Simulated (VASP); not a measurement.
# CoMo (Fd-3m) in VASP: relaxation of cell and atoms with PBE

Aim: the relaxation of cell and atoms of CoMo with PBE.

All numbers are computed with VASP 6.6.1; they aren't measurements. Logs are shortened: lines on timing, memory, paths and dates and some standing lists are left out, and cuts for length are marked.

## Step 1: The cell of the first run

It takes space group Fd-3m (No. 227, cubic). Conventional cell: a = 6.181 Å, b = 6.181 Å, c = 6.181 Å, α = 90.00°, β = 90.00°, γ = 90.00°. Within 3.5 Å of Co (site symmetry -43m) lie 4 Co at 2.68 Å and 10 Mo at 2.68 to 3.09 Å. Within 3.5 Å of Mo (site symmetry -43m) lie 10 Co at 2.68 to 3.09 Å and 4 Mo at 2.68 Å.

The cell was generated, and may not be a known phase.

## Step 2: Relaxation of cell and atoms, PBE, collinear spin, antiferromagnetic start

INCAR reads:

```
SYSTEM = CoMo
ALGO = Normal
EDIFF = 1E-7
EDIFFG = -0.04
ENCUT = 600
GGA = PE
GGA_COMPAT = .FALSE.
IBRION = 2
ISIF = 3
ISMEAR = 0
ISPIN = 2
LASPH = .TRUE.
LCHARG = .FALSE.
LMAXMIX = 4
LORBIT = 11
LREAL = .FALSE.
LWAVE = .FALSE.
MAGMOM = -3 3 0 0
NELM = 200
NELMIN = 4
NSW = 90
PREC = Accurate
SIGMA = 0.1
```

KPOINTS reads:

```
k-points
0
G
  6 6 6
  0 0 0
```

POSCAR reads:

```
CoMo
1.0
    0.0000000000      3.0903993200      3.0903993200
    3.0903993200      0.0000000000      3.0903993200
    3.0903993200      3.0903993200      0.0000000000
Co Mo
2 2
Direct
    0.2500000000      0.2500000000      0.2500000000
    0.0000000000      0.0000000000      0.0000000000
    0.5000000000      0.5000000000      0.5000000000
    0.7500000000      0.7500000000      0.7500000000
```

Potentials or basis: VASP PAW PBE potentials, release 64 (Co, Mo_sv).

Run with:

```sh
> cat potpaw_PBE.64/Co/POTCAR potpaw_PBE.64/Mo_sv/POTCAR > POTCAR
> mpirun -np 1 vasp_std > vasp.out
```

OUTCAR:

```text
SYSTEM = CoMo
   EDIFF = 1E-7
   EDIFFG = -0.04
   ENCUT = 600
   GGA = PE
   IBRION = 2
   ISIF = 3
   ISMEAR = 0
   ISPIN = 2
   LASPH = .TRUE.
   LORBIT = 11
   LREAL = .FALSE.
   NELM = 200
   NELMIN = 4
   NSW = 90
   PREC = Accurate

 ion  position               nearest neighbor table
   1  0.250  0.250  0.250-   2 2.68   3 2.68   2 2.68   2 2.68   2 2.68   3 2.68   3 2.68   3 2.68
                             4 3.09   4 3.09   4 3.09   4 3.09   4 3.09   4 3.09
   2  0.000  0.000  0.000-   1 2.68   4 2.68   4 2.68   4 2.68   4 2.68   1 2.68   1 2.68   1 2.68
                             3 3.09   3 3.09   3 3.09   3 3.09   3 3.09   3 3.09
   3  0.500  0.500  0.500-   1 2.68   4 2.68   1 2.68   1 2.68   1 2.68   4 2.68   4 2.68   4 2.68
                             2 3.09   2 3.09   2 3.09   2 3.09   2 3.09   2 3.09
   4  0.750  0.750  0.750-   2 2.68   3 2.68   3 2.68   3 2.68   3 2.68   2 2.68   2 2.68   2 2.68
                             1 3.09   1 3.09   1 3.09   1 3.09   1 3.09   1 3.09

  LATTYP: Found a face centered cubic cell.
 ALAT       =     6.1807986400

  Lattice vectors:

 A1 = (   0.0000000000,   3.0903993200,   3.0903993200)
 A2 = (   3.0903993200,   0.0000000000,   3.0903993200)
 A3 = (   3.0903993200,   3.0903993200,   0.0000000000)

Analysis of symmetry for initial positions (statically):
=====================================================================
 Subroutine PRICEL returns:
 Original cell was already a primitive cell.

 Routine SETGRP: Setting up the symmetry group for a
 face centered cubic supercell.

 Subroutine GETGRP returns: Found 48 space group operations
 (whereof 24 operations were pure point group operations)
 out of a pool of 48 trial point group operations.

The static configuration has the point symmetry T_d .
 The point group associated with its full space group is O_h .

Analysis of symmetry for dynamics (positions and initial velocities):
=====================================================================
 Subroutine PRICEL returns:
 Original cell was already a primitive cell.

 Routine SETGRP: Setting up the symmetry group for a
 face centered cubic supercell.

 Subroutine GETGRP returns: Found 48 space group operations
 (whereof 24 operations were pure point group operations)
 out of a pool of 48 trial point group operations.

The dynamic configuration has the point symmetry T_d .
 The point group associated with its full space group is O_h .

Analysis of structural, dynamic, and magnetic symmetry:
=====================================================================
 Subroutine PRICEL returns:
 Original cell was already a primitive cell.

 Routine SETGRP: Setting up the symmetry group for a
 face centered cubic supercell.

 Subroutine GETGRP returns: Found 48 space group operations
 (whereof 24 operations were pure point group operations)
 out of a pool of 48 trial point group operations.

The overall configuration has the point symmetry T_d .
 The point group associated with its full space group is O_h .

 Subroutine INISYM returns: Found 48 space group operations
 (whereof 24 operations are pure point group operations),
 and found     1 'primitive' translations

----------------------------------------------------------------------------------------

                                     Primitive cell

  volume of cell :      59.0301

  direct lattice vectors                    reciprocal lattice vectors
     0.000000000  3.090399320  3.090399320    -0.161791389  0.161791389  0.161791389
     3.090399320  0.000000000  3.090399320     0.161791389 -0.161791389  0.161791389
     3.090399320  3.090399320  0.000000000     0.161791389  0.161791389 -0.161791389

  length of vectors
     4.370484631  4.370484631  4.370484631     0.280230907  0.280230907  0.280230907

  position of ions in fractional coordinates (direct lattice)
     0.250000000  0.250000000  0.250000000
     0.000000000  0.000000000  0.000000000
     0.500000000  0.500000000  0.500000000
     0.750000000  0.750000000  0.750000000

  ion indices of the primitive-cell ions
   primitive index   ion index
                 1           1
                 2           2
                 3           3
                 4           4

----------------------------------------------------------------------------------------

 KPOINTS: k-points

Automatic generation of k-mesh.
 Grid dimensions read from file:
 generate k-points for:    6    6    6

 Generating k-lattice:

  Cartesian coordinates                     Fractional coordinates (reciprocal lattice)
    -0.026965232  0.026965232  0.026965232     0.166666667  0.000000000  0.000000000
     0.026965232 -0.026965232  0.026965232     0.000000000  0.166666667  0.000000000
     0.026965232  0.026965232 -0.026965232     0.000000000  0.000000000  0.166666667

  Length of vectors
     0.046705151  0.046705151  0.046705151

  Shift w.r.t. Gamma in fractional coordinates (k-lattice)
     0.000000000  0.000000000  0.000000000

 Subroutine IBZKPT returns following result:
 ===========================================

 Found     16 irreducible k-points:

 Following reciprocal coordinates:
            Coordinates               Weight
  0.000000  0.000000  0.000000      1.000000
  0.166667  0.000000  0.000000      8.000000
  0.333333  0.000000  0.000000      8.000000
  0.500000  0.000000  0.000000      4.000000
  0.166667  0.166667  0.000000      6.000000
  0.333333  0.166667  0.000000     24.000000
[... 8 lines left out ...]
 -0.333333  0.333333  0.166667     24.000000
 -0.333333  0.500000  0.166667     12.000000
   k-points           NKPTS =     16   k-points in BZ     NKDIM =     16   number of bands    NBANDS=     27
   number of dos      NEDOS =    301   number of ions     NIONS =      4
   total plane-waves  NPLWV =  46656
   dimension x,y,z NGX =    36 NGY =   36 NGZ =   36
   dimension x,y,z NGXF=    72 NGYF=   72 NGZF=   72
   ions per type =               2   2
   NGX,Y,Z   is equivalent  to a cutoff of  13.69, 13.69, 13.69 a.u.
   NGXF,Y,Z  is equivalent  to a cutoff of  27.39, 27.39, 27.39 a.u.
 SYSTEM =  CoMo
   PREC   = accura    normal or accurate (medium, high low for compatibility)
   ISTART =      0    job   : 0-new  1-cont  2-samecut
   ICHARG =      2    charge: 1-file 2-atom 10-const
   ISPIN  =      2    spin polarized calculation?
   LNONCOLLINEAR =      F non collinear calculations
   LSORBIT =      F    spin-orbit coupling
   LASPH  =      T    aspherical Exc in radial PAW
   ENCUT  =  600.0 eV  44.10 Ry    6.64 a.u.   8.73  8.73  8.73*2*pi/ulx,y,z
   NELM   =    200;   NELMIN=  4; NELMDL= -5     # of ELM steps
   EDIFF  = 0.1E-06   stopping-criterion for ELM
   LREAL  =      F    real-space projection
   EDIFFG = -.4E-01   stopping-criterion for IOM
   NSW    =     90    number of steps for IOM
   IBRION =      2    ionic relax: 0-MD 1-quasi-New 2-CG
   NFREE  =      1    steps in history (QN), initial steepest desc. (CG)
   ISIF   =      3    stress and relaxation
   ISYM   =      2    0-nonsym 1-usesym 2-fastsym
   POTIM  = 0.5000    time-step for ionic-motion
   TEBEG  =    0.0;   TEEND  =   0.0 temperature during run
   PSTRESS=    0.0 pullay stress
   NELECT =      46.0000    total number of electrons
   NUPDOWN=      -1.0000    fix difference up-down
   EMIN   =  10.00;   EMAX   =-10.00  energy-range for DOS
   EFERMI =   0.00;   METHOD = LEGACY
   ISMEAR =     0;   SIGMA  =   0.10  broadening in eV -4-tet -1-fermi 0-gaus
   EFERMI_NEDOS =   21; number of points for ismear=-14 and -15
   IALGO  =     38    algorithm
   IMIX   =      4    mixing-type and parameters
     AMIX     =   0.40;   BMIX     =  1.00
     AMIX_MAG =   1.60;   BMIX_MAG =  1.00
  volume/ion in A,a.u.               =      14.76        99.59
  Fermi-wavevector in a.u.,A,eV,Ry     =   1.506501  2.846875 30.879050  2.269546
  Thomas-Fermi vector in A             =   2.617210
   LORBIT       =     11    0 simple, 1 ext, 2 COOP (PROOUT), +10 PAW based schemes
   GGA     = PE    functional components
   LHFCALC =     F    Hartree Fock is set to
   AEXX    =    0.0000 exact exchange contribution
   IVDW    =     0    specifies the selected vdW correction
   LEPSILON=     F    determine dielectric tensor
   LRPA    =     F    only Hartree local field effects (RPA)
 conjugate gradient relaxation of ions
 spin polarized calculation
 Gauss-broadening in eV      SIGMA  =   0.10
  energy-cutoff  :      600.00
  volume of cell :       59.03
 maximum number of plane-waves:      1994
   NGX = 17   NGY = 17   NGZ = 17

--------------------------------------- Ionic step        1  -------------------------------------------

 number of electron      46.0000005 magnetization       0.0000000

 number of electron      46.0000005 magnetization      -0.0000000

 Free energy of the ion-electron system (eV)
  ---------------------------------------------------
  ext. energy  EPLUGINS =         0.00000000
  ---------------------------------------------------
  free energy    TOTEN  =       -34.53567582 eV

  energy without entropy =      -34.49704776  energy(sigma->0) =      -34.51636179

 E-fermi :   9.8712     XC(G=0): -12.7711

 val. band max:        9.8406438013   @ k =  -0.3333   0.5000   0.1667
 cond. band min:       9.9178155988   @ k =   0.5000   0.0000   0.0000
 fundamental gap:      0.0771717974
 Fermi energy:         9.8712170408

 spin component 1

 k-point     1 :       0.0000    0.0000    0.0000
  band No.  band energies     occupation
      1     -51.2019      1.00000
      2     -50.9262      1.00000
      3     -25.4259      1.00000
      4     -25.4259      1.00000
      5     -25.4259      1.00000
      6     -24.8684      1.00000
[... 1069 lines left out ...]
--------------------------------------- Ionic step        4  -------------------------------------------

 number of electron      45.9999995 magnetization      -0.0000000

 number of electron      45.9999995 magnetization       0.0000000

 Free energy of the ion-electron system (eV)
  ---------------------------------------------------
  ext. energy  EPLUGINS =         0.00000000
  ---------------------------------------------------
  free energy    TOTEN  =       -34.97995150 eV

  energy without entropy =      -34.95008498  energy(sigma->0) =      -34.96501824

 E-fermi :  11.5435     XC(G=0): -13.4002

 val. band max:       11.5255179204   @ k =  -0.3333   0.3333   0.1667
 cond. band min:      11.5768529960   @ k =   0.5000   0.0000   0.0000
 fundamental gap:      0.0513350756
 Fermi energy:        11.5435267760

 spin component 1

 k-point     1 :       0.0000    0.0000    0.0000
  band No.  band energies     occupation
      1     -49.6110      1.00000
      2     -49.1922      1.00000
      3     -23.9220      1.00000
      4     -23.9220      1.00000
      5     -23.9220      1.00000
      6     -23.1602      1.00000
[... 983 lines left out ...]
  FREE ENERGIE OF THE ION-ELECTRON SYSTEM (eV)
  ---------------------------------------------------
  free  energy   TOTEN  =       -34.9799514997 eV

  energy  without entropy=      -34.9500849780  energy(sigma->0) =      -34.96501824

 reached required accuracy - stopping structural energy minimisation

 total charge

# of ion       s       p       d       tot
------------------------------------------
    1        0.460   0.509   7.300   8.269
    2        0.460   0.509   7.300   8.269
    3        2.398   6.196   3.987  12.581
    4        2.398   6.196   3.987  12.581
--------------------------------------------------
tot          5.716  13.409  22.575  41.700

 magnetization (x)

# of ion       s       p       d       tot
------------------------------------------
    1       -0.000  -0.000  -0.000  -0.000
    2        0.000   0.000   0.000   0.000
    3        0.000  -0.000  -0.000   0.000
    4       -0.000   0.000   0.000  -0.000
--------------------------------------------------
tot          0.000   0.000   0.000   0.000
```

Wall time 8.8 min (1 thread of Oxide Virtual Turin-like, shared host); peak memory 0.24 GiB.

What came out:

* Free energy: -34.9800 eV
* Relaxed volume: 13.20 Å³/atom
* Relaxed cell: a = 4.211 Å, b = 4.211 Å, c = 4.211 Å, α = 60.00°, β = 60.00°, γ = 60.00°
* Space group after relaxing (to 0.1 Å): Fd-3m (No. 227)
* Energy gained by relaxing: 111.1 meV/atom
* Ionic steps: 4
* Pressure after relaxing: -0.3 GPa
* Band gap on the k mesh: zero (filled and empty bands overlap)
* Net moment: 0.00 μB per cell
* Valence electrons inside the program's atomic spheres: Co 8.27; Mo 12.58

Step by step:
```
step  energy change (eV)  largest force (eV/Å)  pressure (GPa)  volume (Å³)
   1              0.0000                0.0000          -19.67        59.03
   2              0.7469                0.0000           55.97        44.87
   3             -0.4433                0.0000           -1.17        53.02
   4             -0.4443                0.0000           -0.26        52.82
```

Final structure:
```yaml
crystal:
  lattice:
    - [0.00000, 2.97794, 2.97794]
    - [2.97794, 0.00000, 2.97794]
    - [2.97794, 2.97794, 0.00000]
  atoms:
    - { symbol: Co, position: [0.25000, 0.25000, 0.25000] }
    - { symbol: Co, position: [0.00000, 0.00000, 0.00000] }
    - { symbol: Mo, position: [0.50000, 0.50000, 0.50000] }
    - { symbol: Mo, position: [0.75000, 0.75000, 0.75000] }
```

Caveat: the moments typed at the start vanished in this run.

The gap in the log of VASP goes by the Fermi energy; the results here count the filled bands.